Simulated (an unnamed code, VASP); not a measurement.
# Nb2CS2 (Nb2CS2 MXene, 1 layer): VASP beside the unnamed code, part 2 of 2

One calculation is typed for both programs; each brings its own data sets. How far apart do they land? Of the first pair: The structure shown is the start of the unnamed-code relaxation below; VASP solves that cell, so the two are compared at the walk's first step.

VASP 6.6.1 and the unnamed code.

So far: The starting structure; the unnamed code: relaxation, PBE.

## 3. VASP: single point, PBE, start cell, pair 1

Level of this step: VASP Kohn-Sham DFT of a periodic cell, PBE, VASP PAW PBE potentials, recommended; plane waves and PAW (S, Nb_sv, C) (VASP).

The same cell, functional, mesh and smearing now go to VASP, with its own data sets.

Lines of VASP's logs that name or quote its potential files are left out.

Input file INCAR:

```
SYSTEM = Nb2CS2
  ALGO = Normal
  DIPOL = 0.5 0.5 0.500
  EDIFF = 1E-6
  ENCUT = 520
  GGA = PE
  IDIPOL = 3
  ISIF = 2
  ISMEAR = -1
  LASPH = .True.
  LCHARG = .False.
  LDIPOL = .True.
  LREAL = .False.
  LWAVE = .False.
  NBANDS = 29
  NELM = 60
  PREC = Accurate
  SIGMA = 0.05
```

Input file POSCAR:

```
Nb2CS2
1.0
    3.1505760000      0.0000000000      0.0000000000
   -1.5752880000      2.7284788526      0.0000000000
    0.0000000000      0.0000000000     20.9916718374
S Nb C
2 2 1
Direct
    0.3333333333      0.6666666667      0.3572845488
    0.6666666667      0.3333333333      0.6427154512
    0.6666666667      0.3333333333      0.4407796882
    0.3333333333      0.6666666667      0.5592203118
    0.0000000000      0.0000000000      0.5000000000
```

Input file KPOINTS:

```
k-points
0
Gamma
  12 12 1
  0 0 0
```

The projector-augmented-wave data sets are S, Nb_sv and C (PBE family, release 64).

On the command line:

```sh
mpirun -np 1 vasp_std > vasp.out
```

Numbers of over 12 decimals in the logs are rounded to 6 here.

The program printed:

```text
[banner, memory and clock lines left out]
POSCAR found type information on POSCAR S NbC
 POSCAR found :  3 types and       5 ions
 LDA part: xc-table for (Slater+PW92), standard interpolation
 POSCAR, INCAR and KPOINTS ok, starting setup
 FFT: planning ... GRIDC
 FFT: planning ... GRID_SOFT
 FFT: planning ... GRID
 WAVECAR not read
 entering main loop
N       E                     dE             d eps       ncg     rms          rms(c)
DAV:   1     0.404138879517E+03    0.40414E+03   -0.21364E+04  1254   0.127E+03
DAV:   2    -0.561682039922E+01   -0.40976E+03   -0.39866E+03  1474   0.439E+02
DAV:   3    -0.444721872203E+02   -0.38855E+02   -0.38322E+02  1756   0.110E+02
DAV:   4    -0.474744870758E+02   -0.30023E+01   -0.29815E+01  1879   0.288E+01
DAV:   5    -0.476006639811E+02   -0.12618E+00   -0.12577E+00  1783   0.454E+00    0.181E+01
DAV:   6    -0.424183220775E+02    0.51823E+01   -0.28005E+01  1639   0.302E+01    0.809E+00
DAV:   7    -0.421973580688E+02    0.22096E+00   -0.30824E+00  1767   0.105E+01    0.407E+00
DAV:   8    -0.421848953284E+02    0.12463E-01   -0.65911E-01  1733   0.510E+00    0.219E+00
DAV:   9    -0.421544276347E+02    0.30468E-01   -0.20575E-01  1735   0.261E+00    0.601E-01
DAV:  10    -0.421542214917E+02    0.20614E-03   -0.26475E-02  1626   0.972E-01    0.526E-01
DAV:  11    -0.421534791396E+02    0.74235E-03   -0.41861E-03  1687   0.416E-01    0.157E-01
DAV:  12    -0.421530285360E+02    0.45060E-03   -0.19531E-03  1615   0.250E-01    0.438E-02
DAV:  13    -0.421530121023E+02    0.16434E-04   -0.48842E-04  1468   0.125E-01    0.298E-02
DAV:  14    -0.421530946783E+02   -0.82576E-04   -0.50819E-05  1612   0.339E-02    0.188E-02
DAV:  15    -0.421532888629E+02   -0.19418E-03   -0.54994E-05  1514   0.380E-02    0.111E-02
DAV:  16    -0.421533307948E+02   -0.41932E-04   -0.15654E-05  1378   0.194E-02    0.928E-03
DAV:  17    -0.421533706994E+02   -0.39905E-04   -0.67480E-06  1267   0.134E-02    0.788E-03
DAV:  18    -0.421533825123E+02   -0.11813E-04   -0.28358E-06  1242   0.883E-03    0.458E-03
DAV:  19    -0.421533908662E+02   -0.83538E-05   -0.33464E-07   900   0.466E-03    0.244E-03
DAV:  20    -0.421533993831E+02   -0.85170E-05   -0.10000E-06  1079   0.431E-03    0.137E-03
DAV:  21    -0.421534070734E+02   -0.76902E-05   -0.23237E-07   900   0.280E-03    0.329E-03
DAV:  22    -0.421534124038E+02   -0.53304E-05   -0.24171E-07   923   0.224E-03    0.211E-03
DAV:  23    -0.421534154600E+02   -0.30562E-05   -0.15405E-07   888   0.172E-03    0.354E-04
DAV:  24    -0.421534161910E+02   -0.73099E-06   -0.48435E-08   826   0.150E-03
   1 F= -.42153416E+02 E0= -.42145879E+02  d E =-.150737E-01
```

Hardware: 1 MPI rank of an x86-64 processor (model not recorded), shared host.

OUTCAR, selected parts (step 3):

```text
 ion  position               nearest neighbor table
   1  0.333  0.667  0.357-   3 2.53   3 2.53   3 2.53
   2  0.667  0.333  0.643-   4 2.53   4 2.53   4 2.53
   3  0.667  0.333  0.441-   5 2.20   5 2.20   5 2.20   1 2.53   1 2.53   1 2.53
   4  0.333  0.667  0.559-   5 2.20   5 2.20   5 2.20   2 2.53   2 2.53   2 2.53
   5  0.000  0.000  0.500-   3 2.20   4 2.20   3 2.20   4 2.20   3 2.20   4 2.20

----------------------------------------------------------------------------------------

  volume of cell :     180.4503

  direct lattice vectors                    reciprocal lattice vectors
     3.150576000  0.000000000  0.000000000     0.317402278  0.183252291  0.000000000
    -1.575288000  2.728478853  0.000000000     0.000000000  0.366504581  0.000000000
     0.000000000  0.000000000 20.991671837     0.000000000  0.000000000  0.047637940

 Following reciprocal coordinates:
            Coordinates               Weight
  0.000000  0.000000  0.000000      1.000000
  0.083333  0.000000  0.000000      6.000000
  0.166667  0.000000  0.000000      6.000000
  0.250000  0.000000  0.000000      6.000000
  0.333333  0.000000  0.000000      6.000000
  0.416667  0.000000  0.000000      6.000000
  0.500000  0.000000  0.000000      3.000000
  0.083333  0.083333  0.000000      6.000000
  0.166667  0.083333  0.000000     12.000000
  0.250000  0.083333  0.000000     12.000000
  0.333333  0.083333  0.000000     12.000000
  0.416667  0.083333  0.000000     12.000000
  0.166667  0.166667  0.000000      6.000000
  0.250000  0.166667  0.000000     12.000000
  0.333333  0.166667  0.000000     12.000000
  0.416667  0.166667  0.000000      6.000000
  0.250000  0.250000  0.000000      6.000000
  0.333333  0.250000  0.000000     12.000000
  0.333333  0.333333  0.000000      2.000000
[...]
band No.  band energies     occupation
      1     -54.7807      2.00000
      2     -54.7314      2.00000
      3     -31.1478      2.00000
      4     -31.0215      2.00000
      5     -30.9111      2.00000
      6     -30.7423      2.00000
      7     -30.7045      2.00000
      8     -30.6516      2.00000
      9     -12.2277      2.00000
     10     -12.1846      2.00000
     11     -10.6902      2.00000
     12      -4.6842      2.00000
     13      -4.4137      2.00000
     14      -3.9229      2.00000
     15      -3.3061      2.00000
     16      -3.2454      2.00000
     17      -2.4001      2.00000
     18      -2.1504      2.00000
     19      -1.3269      2.00000
     20      -1.2753      2.00000
     21       0.1494      1.99997
     22       0.5255      1.94103
     23       2.0359      0.00000
     24       2.9025      0.00000
     25       3.0669      0.00000
     26       3.4911      0.00000
     27       3.6114      0.00000
     28       5.1510      0.00000
     29       6.2353      0.00000

 k-point    14 :       0.2500    0.1667    0.0000
  band No.  band energies     occupation
      1     -54.7587      2.00000
      2     -54.7216      2.00000
      3     -31.1923      2.00000
      4     -31.1176      2.00000
      5     -30.9308      2.00000
      6     -30.8049      2.00000
      7     -30.7490      2.00000
      8     -30.6646      2.00000
      9     -11.8497      2.00000
     10     -11.8280      2.00000
     11     -10.5641      2.00000
     12      -4.9459      2.00000
     13      -4.2801      2.00000
     14      -3.9273      2.00000
     15      -3.7222      2.00000
     16      -3.5160      2.00000
     17      -2.7539      2.00000
     18      -2.3729      2.00000
     19      -1.7985      2.00000
     20      -1.6261      2.00000
     21       0.1221      1.99998
     22       1.0337      0.00253
     23       2.0834      0.00000
     24       3.1572      0.00000
     25       3.4160      0.00000
     26       3.8688      0.00000
     27       4.2268      0.00000
     28       5.4375      0.00000
     29       6.1730      0.00000

 k-point    15 :       0.3333    0.1667    0.0000
  band No.  band energies     occupation
      1     -54.7408      2.00000
      2     -54.7163      2.00000
      3     -31.2572      2.00000
      4     -31.1742      2.00000
      5     -30.9308      2.00000
      6     -30.8530      2.00000
      7     -30.7608      2.00000
      8     -30.6855      2.00000
      9     -11.6281      2.00000
     10     -11.5254      2.00000
     11     -10.3653      2.00000
     12      -5.4284      2.00000
     13      -4.5344      2.00000
     14      -3.9275      2.00000
     15      -3.7916      2.00000
     16      -3.5378      2.00000
     17      -2.9161      2.00000
     18      -2.4569      2.00000
     19      -2.0803      2.00000
     20      -1.8612      2.00000
     21       0.0672      1.99999
     22       1.8064      0.00000
     23       2.3057      0.00000
     24       3.2471      0.00000
     25       3.5468      0.00000
     26       4.0293      0.00000
     27       4.5379      0.00000
     28       5.9405      0.00000
     29       5.9935      0.00000

 k-point    16 :       0.4167    0.1667    0.0000
  band No.  band energies     occupation
      1     -54.7332      2.00000
      2     -54.7153      2.00000
      3     -31.2848      2.00000
      4     -31.1922      2.00000
      5     -30.9385      2.00000
      6     -30.8650      2.00000
      7     -30.7536      2.00000
      8     -30.7011      2.00000
      9     -11.5639      2.00000
     10     -11.4066      2.00000
     11     -10.2531      2.00000
     12      -5.6604      2.00000
     13      -4.6716      2.00000
     14      -3.8153      2.00000
     15      -3.7540      2.00000
     16      -3.6942      2.00000
     17      -3.1021      2.00000
     18      -2.3652      2.00000
     19      -2.0869      2.00000
     20      -1.9430      2.00000
     21       0.0062      2.00000
     22       2.4110      0.00000
     23       2.4856      0.00000
     24       3.1582      0.00000
     25       3.4991      0.00000
     26       3.8245      0.00000
     27       4.6921      0.00000
     28       5.8710      0.00000
     29       6.2196      0.00000

------------------------ aborting loop because EDIFF is reached ----------------------------------------

 vacuum level on the upper side and lower side of the slab       (xc-potential included)        -0.159        -0.159

  FORCE on cell =-STRESS in cart. coord.  units (eV):
  Direction    XX          YY          ZZ          XY          YZ          ZX
  --------------------------------------------------------------------------------------
  augment     5.26824     5.26826     5.23060     0.00002     0.00000    -0.00000
  -------------------------------------------------------------------------------------
  Total        4.9129652      4.9129652     -4.0313454      0.0000000      0.0000000      0.0000000
  in kB       43.6211073     43.6211073    -35.7934043      0.0000000      0.0000000      0.0000000
  external PRESSURE =      17.1496035 kB  Pullay stress =       0.0000000 kB

 VOLUME and BASIS-vectors are now :
 -----------------------------------------------------------------------------
  energy-cutoff  :      520.00
  volume of cell :      180.45
      direct lattice vectors                 reciprocal lattice vectors
     3.150576000  0.000000000  0.000000000     0.317402278  0.183252291  0.000000000
    -1.575288000  2.728478853  0.000000000     0.000000000  0.366504581  0.000000000
     0.000000000  0.000000000 20.991671837     0.000000000  0.000000000  0.047637940

 POSITION                                       TOTAL-FORCE (eV/Angst)
 -----------------------------------------------------------------------------------
     -0.00000      1.81899      7.50000        -0.000000      0.000000      0.821505
      1.57529      0.90949     13.49167         0.000000     -0.000000     -0.821505
      1.57529      0.90949      9.25270        -0.000000      0.000000     -0.374684
     -0.00000      1.81899     11.73897        -0.000000     -0.000000      0.374684
      0.00000      0.00000     10.49584         0.000000      0.000000     -0.000000
 -----------------------------------------------------------------------------------
    total drift:                               -0.000000      0.000000     -0.000000

  FREE ENERGIE OF THE ION-ELECTRON SYSTEM (eV)
  ---------------------------------------------------
  free  energy   TOTEN  =       -42.1534161910 eV

  energy  without entropy=      -42.1383425190  energy(sigma->0) =      -42.14587935

 vacuum level on the upper side and lower side of the slab         6.038         6.038

[... 3 further parts left out ...]
```

## 4. Differences

Known differences besides the potentials themselves: the cutoff is 420 eV in the unnamed code and 520 eV in VASP. Total energies have different zeros and are not compared.

Forces (eV/Å; atoms numbered as in POSCAR):

| atom | unnamed code x, y, z | VASP x, y, z |
| --- | --- | --- |
| S1 | 0.000, 0.000, 0.784 | 0.000, 0.000, 0.822 |
| S2 | 0.000, 0.000, -0.784 | 0.000, 0.000, -0.822 |
| Nb3 | 0.000, 0.000, -0.362 | 0.000, 0.000, -0.375 |
| Nb4 | 0.000, 0.000, 0.362 | 0.000, 0.000, 0.375 |
| C5 | 0.000, 0.000, 0.000 | 0.000, 0.000, 0.000 |

The forces differ by 14 meV/Å r.m.s., which is 4.4 % of the r.m.s. force of 0.330 eV/Å (both taken over all components). Where the cell holds vacuum, a pressure given here is an average over it and none of the material.

## 5. The unnamed code: relaxation, PBE

This run makes the geometry at which the two programs are then compared.

The structure compared here is the end of the unnamed-code relaxation.

This is the run of step 2 again, met here at its other cell.

## 6. VASP: single point, PBE, cell relaxed in part, pair 2

The same cell, functional, mesh and smearing now go to VASP, with its own data sets.

Input file INCAR:

```
PREC = Accurate ; ENCUT = 520
EDIFF = 1E-7 ; ISMEAR = -1
SIGMA = 0.05 ; LREAL = F
LASPH = T ; NELM = 80
ALGO = Normal ; ISIF = 2
LWAVE = F ; LCHARG = F
LDIPOL = T ; IDIPOL = 3
DIPOL = 0.5 0.5 0.500 ; GGA = PE
NBANDS = 29
```

Input file POSCAR:

```
Nb2CS2
1.0
    3.2829870503      0.0000000000      0.0000000000
   -1.6414935252      2.8431501859      0.0000000000
    0.0000000000      0.0000000000     20.9916718374
S Nb C
2 2 1
Direct
    0.3333333333      0.6666666667      0.3652127756
    0.6666666667      0.3333333333      0.6347872209
    0.6666666667      0.3333333333      0.4431546154
    0.3333333333      0.6666666667      0.5568453862
    0.0000000000      0.0000000000      0.5000000018
```

Input file KPOINTS:

```
regular mesh
0
Gamma
  12 12 1
```

On the command line:

```sh
mpirun -np 1 vasp_std > vasp.out
```

The program printed:

```text
[... set-up lines as in an earlier step ...]
 entering main loop
N       E                     dE             d eps       ncg     rms          rms(c)
DAV:   1     0.411807282472E+03    0.41181E+03   -0.21182E+04  1246   0.126E+03
DAV:   2    -0.538511666266E+01   -0.41719E+03   -0.40630E+03  1501   0.435E+02
DAV:   3    -0.450420857728E+02   -0.39657E+02   -0.39182E+02  1748   0.111E+02
DAV:   4    -0.480052867918E+02   -0.29632E+01   -0.29487E+01  1868   0.291E+01
[...]
DAV:  24    -0.424702489103E+02   -0.62177E-06   -0.12205E-08   887   0.657E-04    0.154E-04
DAV:  25    -0.424702495776E+02   -0.66723E-06   -0.35102E-08   969   0.680E-04    0.169E-04
DAV:  26    -0.424702496205E+02   -0.42939E-07   -0.28934E-09   836   0.385E-04
   1 F= -.42470250E+02 E0= -.42461280E+02  d E =-.179383E-01
```

Hardware: 1 MPI rank of an x86-64 processor (model not recorded), shared host.

OUTCAR, selected parts (step 6):

```text
 POSITION                                       TOTAL-FORCE (eV/Angst)
 -----------------------------------------------------------------------------------
     -0.00000      1.89543      7.66643         0.000000      0.000000      0.043177
      1.64149      0.94772     13.32525        -0.000000     -0.000000     -0.043177
      1.64149      0.94772      9.30256         0.000000      0.000000     -0.016130
     -0.00000      1.89543     11.68912        -0.000000     -0.000000      0.016130
      0.00000      0.00000     10.49584         0.000000      0.000000     -0.000000
 -----------------------------------------------------------------------------------
    total drift:                                0.000000     -0.000000     -0.000068

  FREE ENERGIE OF THE ION-ELECTRON SYSTEM (eV)
  ---------------------------------------------------
  free  energy   TOTEN  =       -42.4702496205 eV

  energy  without entropy=      -42.4523112805  energy(sigma->0) =      -42.46128045
```

## 7. Comparison

What differs besides the data sets and the points named for the pairs above, as far as they apply: the unnamed code's pressure holds a Pulay correction, VASP's none. Total energies have different zeros and are not compared.

Compared:

| quantity | unnamed code | VASP | difference |
| --- | --- | --- | --- |
| pressure (GPa) | -0.01 | -0.17 | +0.16 |

The largest component of a force difference here is 34 meV/Å. Where the cell holds vacuum, a pressure given here is an average over it and none of the material.

## 8. Outcome

```json
{"r.m.s. force difference (single point, PBE, start cell, pair 1)": "4.4 % of the r.m.s. force", "r.m.s. force difference (single point, PBE, cell relaxed in part, pair 2)": "13 meV/Å"}
```

**Reading.** The r.m.s. force difference is 4.4 % of the r.m.s. force (single point, PBE, start cell, pair 1), beyond the 3 % picked in this series as the mark of a large difference. What causes the difference of the single point, PBE, start cell, pair 1 pair stays open here. What causes the difference of the single point, PBE, cell relaxed in part, pair 2 pair stays open here. How closely two codes agree says nothing of how well the functional describes the real material.

[Lines on the potential files, build, host, timing and source positions are cut from VASP's logs without a mark.]

[Logs are printed without paths, hosts, clocks, repeated set-up lines and the standing remarks that a program may print on its own settings, such as how far it seeks lower states.]

[Hosts, paths, dates, database ids (printed as entryN), source tags and the programs' standing remarks are cut or masked in the printed files.]

[VASP runs that did not converge can be left out without a line of their own.]
